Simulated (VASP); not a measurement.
All values below come from PBE GGA, VASP's PBE PAW potentials (set 64) (plane waves; VASP).

The input files of a VASP run:

INCAR:
```
SYSTEM = GaSb
PREC = Normal
ENCUT = 500
EDIFF = 1E-8
NELM = 1
ALGO = Exact
LREAL = .FALSE.
LASPH = .TRUE.
ISMEAR = 0
SIGMA = 0.01
GGA = PE
LWAVE = .TRUE.
LCHARG = .FALSE.
NBANDS = 128
LOPTICS = .TRUE.
```

POSCAR:
```
GaSb
1.0
  0.0000000000   3.0500000000   3.0500000000
  3.0500000000   0.0000000000   3.0500000000
  3.0500000000   3.0500000000   0.0000000000
Ga Sb
1 1
Cartesian
  0.0000000000   0.0000000000   0.0000000000
  1.5250000000   1.5250000000   1.5250000000
```

File KPOINTS:
```
K-points
0
Gamma
 6 6 6
```

POTCAR, in this order: Ga_d_GW Sb_d_GW (PBE.64 set). Program: vasp_std. Read from the step before: WAVECAR.

Output

File OSZICAR:
```
       N       E                     dE             d eps       ncg     rms          rms(c)
DIA:   1    -0.732143842485E+01   -0.73214E+01    0.00000E+00     0   0.000E+00
   1 F= -.73214384E+01 E0= -.73214384E+01  d E =-.213053E-13
 imaginary and real dielectric function
```

**OUTCAR**
```


 plasma frequency squared (from intraband transitions) (eV^2)
  --------------------------------------------------------------------------------------
       0.000       0.000       0.000
       0.000       0.000       0.000
       0.000      -0.000       0.000

 plasma frequency squared (from interband transitions, int dw w eps(2)(w)) (eV^2)
  --------------------------------------------------------------------------------------
     676.168       0.000       0.000       0.000       0.000       0.000
       0.000      -0.000     676.168       0.000      -0.000      -0.000
       0.000      -0.000      -0.000       0.000     676.168       0.000
```
(Selected blocks of OUTCAR.)

**OUTCAR**
```
 val. band max:        3.8708312719   @ k =   0.0000   0.0000   0.0000

 cond. band min:       3.9655229611   @ k =   0.0000   0.0000   0.0000



 k-point     1 :       0.0000    0.0000    0.0000
  band No.  band energies     occupation
      1     -24.9019      2.00000
      2     -24.9019      2.00000
      3     -24.9019      2.00000
      4     -24.8819      2.00000
      5     -24.8819      2.00000
      6     -11.1747      2.00000
      7     -11.1747      2.00000
      8     -11.1747      2.00000
      9     -11.1242      2.00000
     10     -11.1242      2.00000
     11      -7.6661      2.00000
     12       3.8708      2.00000
     13       3.8708      2.00000
     14       3.8708      2.00000
     15       3.9655      0.00000
     16       6.6546      0.00000
     17       6.6546      0.00000
     18       6.6546      0.00000
     19       9.6994      0.00000
     20      12.6472      0.00000
     21      12.6472      0.00000
     22      13.3844      0.00000
     23      13.3844      0.00000
     24      13.3844      0.00000
     25      16.2089      0.00000
     26      24.3478      0.00000
     27      24.3478      0.00000
     28      24.3478      0.00000
     29      26.5869      0.00000
     30      26.5869      0.00000
     31      26.5869      0.00000
     32      27.4747      0.00000
     33      27.4747      0.00000
     34      27.4747      0.00000
     35      28.1343      0.00000
     36      28.1343      0.00000
     37      31.9442      0.00000
     38      32.4892      0.00000
     39      32.4892      0.00000
     40      32.4892      0.00000
     41      34.2004      0.00000
     42      36.9513      0.00000
     43      36.9514      0.00000
     44      36.9514      0.00000
     45      39.2251      0.00000
     46      39.2251      0.00000
     47      39.2251      0.00000
     48      39.5848      0.00000
     49      39.5848      0.00000
     50      39.5848      0.00000
     51      39.8684      0.00000
     52      39.8684      0.00000
...
```

This step takes its density from the orbitals of the step before and diagonalises the Hamiltonian once, to get the empty bands. Unless said otherwise, spin-orbit coupling is left out, though it shifts the bands of the heavy elements here.

The compound is GaSb in the zinc blende structure. The cell was not relaxed at this level.
